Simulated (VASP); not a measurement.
Output of a VASP run:

OSZICAR:
```
       N       E                     dE             d eps       ncg     rms          rms(c)
DAV:   1     0.108755138987E+03    0.10876E+03   -0.88489E+03   528   0.136E+03
DAV:   2    -0.213645404455E+02   -0.13012E+03   -0.12753E+03   595   0.375E+02
DAV:   3    -0.251501887616E+02   -0.37856E+01   -0.36938E+01   605   0.605E+01
DAV:   4    -0.251748625698E+02   -0.24674E-01   -0.24321E-01   585   0.502E+00
DAV:   5    -0.251749934963E+02   -0.13093E-03   -0.13091E-03   595   0.372E-01    0.470E+01
DAV:   6    -0.223139210820E+02    0.28611E+01   -0.12188E+01   585   0.362E+01    0.185E+01
DAV:   7    -0.222311071422E+02    0.82814E-01   -0.28599E-01   525   0.573E+00    0.116E+01
DAV:   8    -0.222008066317E+02    0.30301E-01   -0.49046E-02   595   0.212E+00    0.171E+00
DAV:   9    -0.221987771867E+02    0.20294E-02   -0.46721E-03   570   0.542E-01    0.280E-01
DAV:  10    -0.221987190023E+02    0.58184E-04   -0.22836E-04   605   0.184E-01    0.145E-01
DAV:  11    -0.221987076225E+02    0.11380E-04   -0.82871E-05   580   0.709E-02    0.319E-02
DAV:  12    -0.221987065133E+02    0.11092E-05   -0.65055E-06   535   0.216E-02    0.563E-03
DAV:  13    -0.221987064922E+02    0.21061E-07   -0.84337E-08   260   0.277E-03
   1 F= -.22198706E+02 E0= -.22173347E+02  d E =-.507192E-01
```

File OUTCAR:
```
------------------------ aborting loop because EDIFF is reached ----------------------------------------
  FORCE on cell =-STRESS in cart. coord.  units (eV):
  Direction    XX          YY          ZZ          XY          YZ          ZX
  --------------------------------------------------------------------------------------
  Total       10.7375310     10.7375310     10.7375310      0.0000000      0.0000000      0.0000000
  in kB     1037.8787506   1037.8787506   1037.8787506      0.0000000      0.0000000      0.0000000
  external PRESSURE =    1037.8787506 kB  Pullay stress =       0.0000000 kB
  volume of cell :       16.58
      direct lattice vectors                 reciprocal lattice vectors
     0.000000000  2.023700000  2.023700000    -0.247072194  0.247072194  0.247072194
     2.023700000  0.000000000  2.023700000     0.247072194 -0.247072194  0.247072194
     2.023700000  2.023700000  0.000000000     0.247072194  0.247072194 -0.247072194
 POSITION                                       TOTAL-FORCE (eV/Angst)
 -----------------------------------------------------------------------------------
      2.02370      2.02370      2.02370        -0.000000     -0.000000     -0.000000
      0.00000      0.00000      0.00000         0.000000      0.000000      0.000000
 -----------------------------------------------------------------------------------
    total drift:                                0.000000     -0.000000      0.000000
  FREE ENERGIE OF THE ION-ELECTRON SYSTEM (eV)
  ---------------------------------------------------
  free  energy   TOTEN  =       -22.1987064922 eV

  energy  without entropy=      -22.1479873141  energy(sigma->0) =      -22.17334690
```
(Selected blocks of OUTCAR.)

File POSCAR:
```
WN
1
    0.0000000000     2.0237000000     2.0237000000
    2.0237000000     0.0000000000     2.0237000000
    2.0237000000     2.0237000000     0.0000000000
N W
1 1
Direct
  0.5000000000   0.5000000000   0.5000000000
  0.0000000000   0.0000000000   0.0000000000
```

Write an INCAR and KPOINTS that could have produced this output.

One answer among several that fit: the input of the run itself, LDA (Ceperley-Alder, Perdew-Zunger), plane waves, VASP's LDA PAW potentials (set 64).

### INCAR
```
SYSTEM = WN
PREC = Accurate
ENCUT = 400
EDIFF = 1E-6
NELM = 100
ALGO = Normal
LREAL = .FALSE.
LASPH = .TRUE.
ISMEAR = -1
SIGMA = 0.136
LMAXMIX = 6
LWAVE = .FALSE.
LCHARG = .FALSE.
ISIF = 2
```

**KPOINTS**
```
Automatic
0
Gamma
  7 7 7
0 0 0
```

POTCAR, in this order: N W_sv (LDA.64 set). Program: vasp_std.

At this cut-off the stress carries a Pulay error, which pulls relaxed volumes low.

The structure comes from a measured WN entry (Fm-3m) of the Crystallography Open Database, whose conditions weren't checked. The cell was not relaxed at this level, and its volume differs by -5.9 % from the start's. The k-mesh is coarse (spacing up to 0.38 per Å, 2π included), so the numbers may not be converged in it. The electron count is odd and the run is not spin-polarised, which forces a metal. VASP warned that the highest band is occupied, so more bands are needed.
